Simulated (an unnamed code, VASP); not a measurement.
# Si18O35 (V_O (F centre)) in two plane-wave programs, part 3 of 3

Aim: how closely do two programs agree when they are given the same cell, functional and k mesh?  The cell is taken from a series of runs on this material, whose earlier steps may have relaxed or scaled it; both programs get it as it stands.

VASP 6.6.1 and the unnamed code.

So far. Step 6 (VASP: single point, PBE): The run ends at a pressure of 2.86 GPa, with forces up to 7.0 eV/Å.

## Step 8: VASP: single point, PBE

Level of this step: PBE, zero-moment start; plane waves and PAW (Si, O) (VASP).

A single point gives forces, pressure and levels at one fixed geometry, so differences don't come from the geometry; what else differs is listed under the comparison.

Contents of INCAR:

```
SYSTEM = Si18O35
PREC = Accurate
ENCUT = 520
EDIFF = 1E-06
NELM = 200
ISMEAR = -1
SIGMA = 0.01
LREAL = Auto
ALGO = Normal
GGA = PE
NBANDS = 184
ISPIN = 2
MAGMOM = 0 0 0 0 0 0 0 0 0 0 0 0 0 0 0 0 0 0 0 0 0 0 0 0 0 0 0 0 0 0 0 0 0 0 0 0 0 0 0 0 0 0 0 0 0 0 0 0 0 0 0 0 0
LORBIT = 11
LWAVE = .FALSE.
LCHARG = .FALSE.
ISIF = 2
NUPDOWN = 0
LASPH = .TRUE.
GGA_COMPAT = .FALSE.
NCORE = 2
```

Contents of POSCAR:

```
Si18O35
1.0
    7.5315411399      4.3483373046      0.0000000000
   -7.5315411399      4.3483373046      0.0000000000
    0.0000000000      0.0000000000     11.0189520783
Si O
18 35
Direct
    0.1644838904      0.8416375405      0.1682110823
    0.4858300494      0.5049360817      0.1646786047
    0.8330692622      0.1683111921      0.1675109853
    0.1584703791      0.3265126440      0.3355786998
    0.4991979090      0.0166730908      0.3441778749
    0.8194969112      0.6574659743      0.3285559508
    0.0328882592      0.5117346124      0.9984307420
    0.3436869387      0.1711404666      0.0011100477
    0.6748252561      0.8324684241      0.9982210677
    0.1585635761      0.8432777271      0.6702346435
    0.4870875785      0.4495991830      0.6434167965
    0.8188252034      0.1633712147      0.6719580516
    0.1656309765      0.3178292897      0.8283565775
    0.4897482284      0.9860846279      0.8359660570
    0.8197204080      0.6360265120      0.8262277178
    0.0040013875      0.5090869616      0.5005814151
    0.3676880097      0.2122256368      0.5229066785
    0.6704908923      0.8284667398      0.4973806548
    0.2136562903      0.0270663241      0.1006394674
    0.5461136229      0.6950162883      0.1016135390
    0.9101879416      0.3586908907      0.0975837169
    0.3056999683      0.8896621782      0.2811105772
    0.6264411884      0.5241770434      0.2691384504
    0.9717017111      0.1798180817      0.2725688981
    0.1317661100      0.4671063955      0.4171506829
    0.5001314089      0.1661505812      0.4391608932
    0.8143908433      0.8136786509      0.4078576582
    0.2384630651      0.2321395736      0.4232539490
    0.5411932902      0.8796933825      0.4187022309
    0.8648079935      0.5336059192      0.4152082170
    0.2939031741      0.4376911253      0.2262312285
    0.6466199701      0.1190169388      0.2354737738
    0.9637696990      0.7559630182      0.2214163017
    0.1622181509      0.6981554338      0.0701786213
    0.4724283141      0.3626898612      0.0635081513
    0.8075748151      0.0188933794      0.0670157616
    0.2350750788      0.0367236195      0.6068160319
    0.5481441305      0.6296557531      0.5631127466
    0.8863365004      0.3435452058      0.5921384617
    0.2992090998      0.8561518032      0.7728278225
    0.6456361188      0.4939233875      0.7444373641
    0.9657336281      0.1954602079      0.7747858360
    0.1648606290      0.4606237694      0.9248887705
    0.4730812958      0.1079824817      0.9407341138
    0.7793519988      0.7474874175      0.9281028170
    0.2187004557      0.1857912456      0.8978433264
    0.5570921704      0.8605779734      0.8959812689
    0.9020597999      0.5292114458      0.8993946247
    0.3091543144      0.4184788091      0.7184307946
    0.6311647279      0.1183961987      0.7349818413
    0.9673167719      0.7819625668      0.7331385345
    0.1333585778      0.6925443560      0.5722302807
    0.7863591832      0.9911692187      0.5923179513
```

Contents of KPOINTS:

```
Automatic mesh
0
Gamma
1 1 1
0 0 0
```

Potentials, in the order of the species: Si and O (PBE family, release 64).

Launch:

```bash
> mpirun -np 8 vasp_gam
```

Numbers of over 12 decimals in the logs are rounded to 6 here.

Output:

```text
[... set-up lines as in an earlier step ...]
 entering main loop
       N       E                     dE             d eps       ncg     rms          rms(c)
DAV:   1     0.255990274628E+04    0.25599E+04   -0.16645E+05   752   0.149E+03
DAV:   2    -0.250990202613E+03   -0.28109E+04   -0.27270E+04   920   0.366E+02
DAV:   3    -0.467282575953E+03   -0.21629E+03   -0.21504E+03   880   0.109E+02
DAV:   4    -0.471349009497E+03   -0.40664E+01   -0.40524E+01   896   0.161E+01
[...]
DAV:  15    -0.416279206794E+03   -0.11219E-04   -0.73883E-06   832   0.957E-03    0.948E-03
DAV:  16    -0.416279208854E+03   -0.20599E-05   -0.30376E-06   656   0.789E-03    0.202E-03
DAV:  17    -0.416279208784E+03    0.69875E-07   -0.15593E-06   624   0.464E-03
   1 F= -.41627921E+03 E0= -.41627921E+03  d E =-.348605E-12  mag=    -0.0000
```

Parts of OUTCAR (step 8):

```text
  Total       -3.6971153     -9.6871396     -7.6472170      1.8980394     -1.6767223     -0.2192212
  in kB       -8.2072226    -21.5044715    -16.9760494      4.2134557     -3.7221541     -0.4866488
  external PRESSURE =     -15.5625812 kB  Pullay stress =       0.0000000 kB

 POSITION                                       TOTAL-FORCE (eV/Angst)
 -----------------------------------------------------------------------------------
     -5.10001      4.37496      1.85351         0.142219      0.070890      0.292008
     -0.14390      4.30819      1.81459         0.021651      0.027493      0.020883
      5.00665      4.35434      1.84580        -0.071390      0.004528      0.016498
     -1.26562      2.10887      3.69773         0.019233     -0.024450      0.156024
      3.63416      2.24318      3.79248        -0.108743      0.286859     -0.003330
      1.22034      6.42233      3.62034         0.000572      0.010591      0.153451
     -3.60645      2.36820     11.00166         0.025761     -0.018190      0.038619
      1.29954      2.23864      0.01223         0.021414      0.049146      0.008153
     -1.18730      6.55422     10.99935         0.053169      0.016724     -0.024149
     -5.15695      4.35634      7.38528         0.006713      0.022336     -0.013356
      0.28235      4.07303      7.08978        -1.269691      1.833143      1.680622
      4.93658      4.27092      7.40427         0.012737     -0.055480     -0.143632
     -1.14629      2.10225      9.12762         0.000978      0.103811     -0.122450
     -3.73818      6.41742      9.21147         0.020667     -0.020405     -0.019673
[...]
-----------------------------------------------------------------------------------
    total drift:                                0.012168     -0.003465      0.001971

  FREE ENERGIE OF THE ION-ELECTRON SYSTEM (eV)
  ---------------------------------------------------
  free  energy   TOTEN  =      -416.2792087841 eV

  energy  without entropy=     -416.2792087841  energy(sigma->0) =     -416.27920878

 magnetization (x)
# of ion       s       p       d       tot
------------------------------------------
    1       -0.000  -0.000   0.000  -0.000
    2        0.000  -0.000   0.000   0.000
    3        0.000   0.000   0.000   0.000
    4       -0.000  -0.000   0.000  -0.000
    5       -0.000  -0.000   0.000  -0.000
    6        0.000   0.000   0.000   0.000
    7        0.000   0.000   0.000   0.000
    8        0.000   0.000   0.000   0.000
    9        0.000   0.000   0.000   0.000
   10        0.000   0.000   0.000   0.000
   11        0.000   0.000   0.000   0.000
   12       -0.000  -0.000   0.000  -0.000
   13       -0.000  -0.000   0.000  -0.000
[...]
--------------------------------------------------
tot         -0.000  -0.000   0.000  -0.000

[... 2 parts as in an earlier step ...]

[... 1 further part left out ...]
[key lines of the parts left out:]
E-fermi :   0.9382
```

The run ends at a pressure of -1.56 GPa, with forces up to 3.0 eV/Å.

## Step 9: unnamed code: single point, PBE

The same cell, functional, mesh and smearing now go to the unnamed code.

The cell is taken from a series of runs on this material, whose earlier steps may have relaxed or scaled it; both programs get it as it stands.

Contents of input.yaml:

```yaml
crystal:
  lattice:
    - [7.53154114, 4.3483373, 0.0]
    - [-7.53154114, 4.3483373, 0.0]
    - [0.0, 0.0, 11.01895208]
  atoms:
    - { symbol: Si, position: [0.16448389037, 0.84163754054, 0.16821108234] }
    - { symbol: Si, position: [0.48583004943, 0.50493608174, 0.16467860475] }
    - { symbol: Si, position: [0.83306926221, 0.16831119209, 0.16751098532] }
    - { symbol: Si, position: [0.15847037911, 0.32651264398, 0.33557869979] }
    - { symbol: Si, position: [0.49919790896, 1.01667309084, 0.34417787486] }
    - { symbol: Si, position: [0.81949691125, 0.65746597428, 0.32855595082] }
    - { symbol: Si, position: [0.03288825924, 0.51173461237, -0.001569258] }
    - { symbol: Si, position: [0.3436869387, 0.1711404666, 0.00111004773] }
    - { symbol: Si, position: [0.6748252561, 0.83246842413, -0.00177893227] }
    - { symbol: O, position: [0.21365629027, 0.0270663241, 0.10063946745] }
    - { symbol: O, position: [0.54611362286, 0.69501628826, 0.10161353903] }
    - { symbol: O, position: [0.91018794164, 0.3586908907, 0.09758371688] }
    - { symbol: O, position: [0.30569996832, 0.88966217815, 0.28111057723] }
    - { symbol: O, position: [0.6264411884, 0.52417704339, 0.26913845038] }
    - { symbol: O, position: [0.9717017111, 0.17981808166, 0.27256889809] }
    - { symbol: O, position: [0.13176610997, 0.46710639552, 0.4171506829] }
    - { symbol: O, position: [0.50013140889, 0.1661505812, 0.43916089323] }
    - { symbol: O, position: [0.81439084332, 0.81367865092, 0.4078576582] }
    - { symbol: O, position: [0.23846306511, 0.2321395736, 0.42325394895] }
    - { symbol: O, position: [0.54119329022, 0.87969338254, 0.41870223093] }
    - { symbol: O, position: [0.86480799349, 0.53360591923, 0.41520821705] }
    - { symbol: O, position: [0.29390317408, 0.43769112532, 0.22623122851] }
    - { symbol: O, position: [0.6466199701, 0.1190169388, 0.2354737738] }
    - { symbol: O, position: [0.96376969903, 0.75596301824, 0.22141630169] }
    - { symbol: O, position: [0.16221815092, 0.69815543376, 0.07017862127] }
    - { symbol: O, position: [0.47242831413, 0.3626898612, 0.06350815132] }
    - { symbol: O, position: [0.80757481511, 0.01889337944, 0.06701576156] }
    - { symbol: Si, position: [0.15856357606, 0.84327772713, 0.67023464352] }
    - { symbol: Si, position: [0.48708757848, 0.44959918303, 0.64341679654] }
    - { symbol: Si, position: [0.81882520343, 0.16337121471, 0.67195805163] }
    - { symbol: Si, position: [0.16563097646, 0.31782928966, 0.8283565775] }
    - { symbol: Si, position: [0.48974822838, 0.98608462786, 0.83596605696] }
    - { symbol: Si, position: [0.81972040797, 0.63602651204, 0.82622771783] }
    - { symbol: Si, position: [0.00400138749, 0.50908696164, 0.50058141511] }
    - { symbol: Si, position: [0.36768800966, 0.2122256368, 0.52290667851] }
    - { symbol: Si, position: [0.67049089228, 0.82846673975, 0.49738065478] }
    - { symbol: O, position: [0.2350750788, 0.03672361949, 0.60681603194] }
    - { symbol: O, position: [0.54814413054, 0.62965575305, 0.56311274661] }
    - { symbol: O, position: [0.88633650043, 0.3435452058, 0.59213846171] }
    - { symbol: O, position: [0.29920909984, 0.8561518032, 0.7728278225] }
    - { symbol: O, position: [0.6456361188, 0.49392338752, 0.74443736406] }
    - { symbol: O, position: [0.96573362815, 0.19546020786, 0.77478583597] }
    - { symbol: O, position: [0.16486062896, 0.46062376939, 0.92488877046] }
    - { symbol: O, position: [0.47308129582, 0.10798248167, 0.94073411383] }
    - { symbol: O, position: [0.77935199879, 0.74748741746, 0.92810281704] }
    - { symbol: O, position: [0.21870045574, 0.18579124561, 0.8978433264] }
    - { symbol: O, position: [0.55709217039, 0.8605779734, 0.89598126886] }
    - { symbol: O, position: [0.90205979992, 0.52921144578, 0.89939462468] }
    - { symbol: O, position: [0.30915431436, 0.4184788091, 0.71843079462] }
    - { symbol: O, position: [0.63116472789, 0.11839619872, 0.73498184132] }
    - { symbol: O, position: [0.96731677191, 0.78196256675, 0.73313853449] }
    - { symbol: O, position: [0.13335857778, 0.69254435604, 0.57223028066] }
    - { symbol: O, position: [0.78635918318, -0.00883078127, 0.59231795129] }
  host:
    repeats: [1, 1, 2]
    atoms:
      - { symbol: Si, position: [0.15886244, 0.84113756, 0.33333333] }
      - { symbol: Si, position: [0.49219578, 0.50780422, 0.33333333] }
      # ... 25 more atoms of the perfect host
basis:
  ecutwfc: 420
  xc_grid: 2
hamiltonian:
  xc: pbe
kpoints:
  mp_grid: { grid: [1, 1, 1] }
magnetization:
  spin_polarized: true
  initial_magnetization: 0
  spin_locking: { lock_magnetization: hard }
scf:
  occupations: { method: fermi_dirac, width: 0.01 }
  max_iter: 100
  n_extra_bands: 16
  lower_state_search: "off"
output:
  forces: true
checkpoint:
  read: "../exc.ground.q0.run"
  write: "../exc0_q0.ground.lm0.25.run"
  compress: false
  write_wavefunctions: false
  write_every: 100000
```

Launch:

```bash
> dft run input.yaml --threads 4 --pin off --max-ram 7536MiB --backend cpu --events-out ev --progress --plain --runs-dir out
```

Output:

```text
[...]
atom   6  Si    -0.01265533     0.02018462     0.16228391
  atom   7  Si     0.02427418    -0.02534101     0.03578158
  atom   8  Si     0.01671843     0.04211776     0.00467480
[...]
atom  50  O      0.06478449     0.04932771    -0.04572652
  atom  51  O     -0.01376227    -0.13880262     0.09916817
  atom  52  O      0.02469537    -0.06084652    -0.01315826
  atom  53  O      0.03969446    -0.28562005    -0.21496237
  max |Σ_I F_I| component: 2.25e-5 eV/Å
[key lines of the parts left out:]
SCF converged after 9 iterations
Magnetization: 0.0000 μB (141.0000 up, 141.0000 down)
Free energy (F): -31362.701204 eV
Fermi energy:    4.820863 (↑ 4.820863, ↓ 4.820863) eV
```

Wall time 1.3 s (4 threads of AMD EPYC 9R45 (Zen 5), shared host); peak memory 0.85 GiB.

## Step 10: Comparison

Forces on 10 of the 53 atoms, picked by the larger force of the two programs (eV/Å; atoms numbered as in POSCAR):

```tsv
atom	unnamed code x, y, z	VASP x, y, z
Si11	-1.295, 1.874, 1.717	-1.270, 1.833, 1.681
Si17	1.716, -1.919, -1.730	1.692, -1.887, -1.690
O22	-0.229, -0.236, -0.433	-0.237, -0.237, -0.442
O26	0.229, -0.550, -0.119	0.234, -0.553, -0.120
O27	-0.358, -0.379, 0.351	-0.357, -0.383, 0.353
O29	0.613, 0.145, 0.406	0.623, 0.157, 0.409
O37	-0.118, 0.336, -0.209	-0.112, 0.348, -0.212
O38	-0.563, 1.139, -0.654	-0.566, 1.165, -0.669
O41	0.034, 0.282, 0.269	0.031, 0.289, 0.272
O49	-0.140, -0.288, 0.316	-0.139, -0.297, 0.321
```

The forces differ by 9.5 meV/Å r.m.s., which is 2.5 % of the r.m.s. force of 0.38 eV/Å (both taken over all components).

## Step 11: Outcome

```
r.m.s. force difference (single point, PBE) : 1.5 % of the r.m.s. force
r.m.s. force difference (single point, PBE) : 1.2 % of the r.m.s. force
r.m.s. force difference (single point, PBE) : 2.5 % of the r.m.s. force
```

The r.m.s. force difference is 2.5 % of the r.m.s. force (single point, PBE), within the 3 % picked in this series as the mark of a large difference. 7 further runs on this material are not shown. Differences of this kind measure data sets and numerical settings, not the functional's error against experiment.

[Lines on the potential files, build, host, timing and source positions are cut from VASP's logs without a mark.]

[Logs are printed without paths, hosts, clocks, repeated set-up lines and the standing remarks that a program may print on its own settings, such as how far it seeks lower states.]

[Hosts, paths, dates, database ids (printed as entryN), source tags and the programs' standing remarks are cut or masked in the printed files.]
